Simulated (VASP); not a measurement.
Here is the system:

```yaml
crystal:
  lattice:
    - [0.00000, 3.59309, 3.59309]
    - [3.59309, 0.00000, 3.59309]
    - [3.59309, 3.59309, 0.00000]
  atoms:
    - { symbol: K, position: [0.00000, 0.00000, 0.00000] }
    - { symbol: I, position: [0.50000, 0.50000, 0.50000] }
```

Calculation: PBE GGA, VASP's PBE PAW potentials (set 64) (plane waves; VASP). Numerical set-up: 480 eV cut-off, 6×6×6 Γ-centred mesh, Gaussian smearing of 0.050 eV, potentials K_sv I.

Unless said otherwise, spin-orbit coupling is left out, though it shifts the bands of the heavy elements here.

Each row applies one change to this cell, which was relaxed at other settings and keeps the small stress of the first row; at a fixed cut-off the stress holds a Pulay part, so it need not integrate to ΔE exactly. Stress is in GPa, positive when the cell is compressed; gaps are those on the k-mesh, and 0.00 means metallic.

| change | ΔE (meV/atom) | σxx | σyy | σzz | largest shear component, with its sign (GPa) | gap (eV) |
|---|---|---|---|---|---|---|
| none | 0.0 | 0.00 | 0.00 | 0.00 | 0.00 | 3.85 |
| shear strain γ_xz = -1.0 % | 0.1 | 0.00 | 0.00 | 0.00 | 0.04 | 3.84 |
| biaxial strain of -3.0 % in the xz plane | 8.6 | 1.06 | 0.25 | 1.06 | 0.00 | 3.98 |
| isotropic strain of -3.0 % | ? | ? | ? | ? | ? | ? |
| uniaxial strain of -0.5 % along z | 0.1 | 0.02 | 0.02 | 0.13 | 0.00 | 3.86 |
| uniaxial strain of -1.5 % along y | 0.9 | 0.06 | 0.41 | 0.06 | 0.00 | 3.88 |
| shear strain γ_xy = -1.0 % | 0.1 | 0.00 | 0.00 | 0.00 | 0.04 | 3.84 |
| shear strain γ_yz = +1.0 % | 0.1 | 0.00 | 0.00 | 0.00 | -0.04 | 3.84 |
| biaxial strain of -2.0 % in the xy plane | ? | ? | ? | ? | ? | ? |

Problem. What belongs in the gaps?

Solution. 
- isotropic strain of -3.0 %, ΔE (meV/atom): 14.4
- isotropic strain of -3.0 %, σxx: 1.21
- isotropic strain of -3.0 %, σyy: 1.21
- isotropic strain of -3.0 %, σzz: 1.21
- isotropic strain of -3.0 %, largest shear component, with its sign (GPa): 0.00
- isotropic strain of -3.0 %, gap (eV): 4.06
- biaxial strain of -2.0 % in the xy plane, ΔE (meV/atom): 3.7
- biaxial strain of -2.0 % in the xy plane, σxx: 0.66
- biaxial strain of -2.0 % in the xy plane, σyy: 0.66
- biaxial strain of -2.0 % in the xy plane, σzz: 0.16
- biaxial strain of -2.0 % in the xy plane, largest shear component, with its sign (GPa): 0.00
- biaxial strain of -2.0 % in the xy plane, gap (eV): 3.94

Failed runs are left out, and for metals the shear rows, which the mesh's noise covers.

The compound is KI in the rock salt structure.
